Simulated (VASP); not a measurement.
Method: PBE GGA, VASP's PBE PAW potentials (set 64) (plane waves; VASP).

VASP ran on this input.

**INCAR**
```
SYSTEM = KTaO3
PREC = Accurate
ENCUT = 400
EDIFF = 1E-6
NELM = 100
ALGO = Normal
LREAL = .FALSE.
LASPH = .TRUE.
ISMEAR = 0
SIGMA = 0.01
GGA = PE
LMAXMIX = 6
LWAVE = .FALSE.
LCHARG = .FALSE.
ISIF = 2
```

File POSCAR:
```
KTaO3
4.0767750
  1.0000000000   0.0000000000   0.0000000000
  0.0000000000   1.0000000000   0.0000000000
  0.0000000000   0.0000000000   1.0000000000
K Ta O
1 1 3
direct
  0.5000000000   0.5000000000   0.5000000000
  0.0000000000   0.0000000000   0.0000000000
  0.0000000000   0.5000000000   0.0000000000
  0.5000000000   0.0000000000   0.0000000000
  0.0000000000   0.0000000000   0.5000000000
```

### KPOINTS
```
Automatic
0
G
  5 5 5
0 0 0
```

POTCAR, in this order: K_sv Ta_pv O (PBE.64 set). Program: vasp_std.

The resulting files:

**OSZICAR**
```
       N       E                     dE             d eps       ncg     rms          rms(c)
DAV:   1     0.278772874524E+03    0.27877E+03   -0.18444E+04   468   0.134E+03
DAV:   2    -0.334399387695E+02   -0.31221E+03   -0.30681E+03   559   0.399E+02
DAV:   3    -0.492785796088E+02   -0.15839E+02   -0.15799E+02   697   0.921E+01
DAV:   4    -0.497969132843E+02   -0.51833E+00   -0.51791E+00   672   0.104E+01
DAV:   5    -0.498003614609E+02   -0.34482E-02   -0.34479E-02   642   0.847E-01    0.316E+01
DAV:   6    -0.413326546966E+02    0.84677E+01   -0.44372E+01   555   0.444E+01    0.126E+01
DAV:   7    -0.411392363640E+02    0.19342E+00   -0.24613E+00   586   0.102E+01    0.811E+00
DAV:   8    -0.410833738699E+02    0.55862E-01   -0.45194E-01   582   0.568E+00    0.143E+00
DAV:   9    -0.410738891090E+02    0.94848E-02   -0.31636E-02   637   0.130E+00    0.295E-01
DAV:  10    -0.410729045895E+02    0.98452E-03   -0.10308E-02   617   0.693E-01    0.651E-02
DAV:  11    -0.410729898315E+02   -0.85242E-04   -0.56325E-04   642   0.172E-01    0.371E-02
DAV:  12    -0.410730189924E+02   -0.29161E-04   -0.83838E-05   628   0.754E-02    0.128E-02
DAV:  13    -0.410730176315E+02    0.13609E-05   -0.11979E-05   610   0.290E-02    0.267E-03
DAV:  14    -0.410730176417E+02   -0.10191E-07   -0.87625E-07   422   0.685E-03
   1 F= -.41073018E+02 E0= -.41073018E+02  d E =-.214504E-14
```

### OUTCAR
```
------------------------ aborting loop because EDIFF is reached ----------------------------------------
  FORCE on cell =-STRESS in cart. coord.  units (eV):
  Direction    XX          YY          ZZ          XY          YZ          ZX
  --------------------------------------------------------------------------------------
  Total       -4.5102871     -4.5102871     -4.5102871      0.0000000      0.0000000     -0.0000000
  in kB     -106.6509035   -106.6509035   -106.6509035      0.0000000      0.0000000     -0.0000000
  external PRESSURE =    -106.6509035 kB  Pullay stress =       0.0000000 kB
  volume of cell :       67.76
      direct lattice vectors                 reciprocal lattice vectors
     4.076775000  0.000000000  0.000000000     0.245291928  0.000000000  0.000000000
     0.000000000  4.076775000  0.000000000     0.000000000  0.245291928  0.000000000
     0.000000000  0.000000000  4.076775000     0.000000000  0.000000000  0.245291928
 POSITION                                       TOTAL-FORCE (eV/Angst)
 -----------------------------------------------------------------------------------
      2.03839      2.03839      2.03839         0.000000      0.000000      0.000000
      0.00000      0.00000      0.00000         0.000000      0.000000      0.000000
      0.00000      2.03839      0.00000         0.000000      0.000000      0.000000
      2.03839      0.00000      0.00000         0.000000      0.000000      0.000000
      0.00000      0.00000      2.03839         0.000000      0.000000      0.000000
 -----------------------------------------------------------------------------------
    total drift:                                0.000000      0.000000     -0.000000
  FREE ENERGIE OF THE ION-ELECTRON SYSTEM (eV)
  ---------------------------------------------------
  free  energy   TOTEN  =       -41.0730176417 eV

  energy  without entropy=      -41.0730176417  energy(sigma->0) =      -41.07301764
```
(Selected blocks of OUTCAR.)

At this cut-off the stress carries a Pulay error, which pulls relaxed volumes low.

The structure comes from a computed database's KTaO3 entry; how it stands against other phases isn't given here. The cubic cell was scaled away from that entry's size on purpose and not relaxed; the large negative pressure shows that it is stretched. The run is one of a series of settings (KPOINTS 5×5×5 Γ-centred mesh against the base run), some of them coarse on purpose.
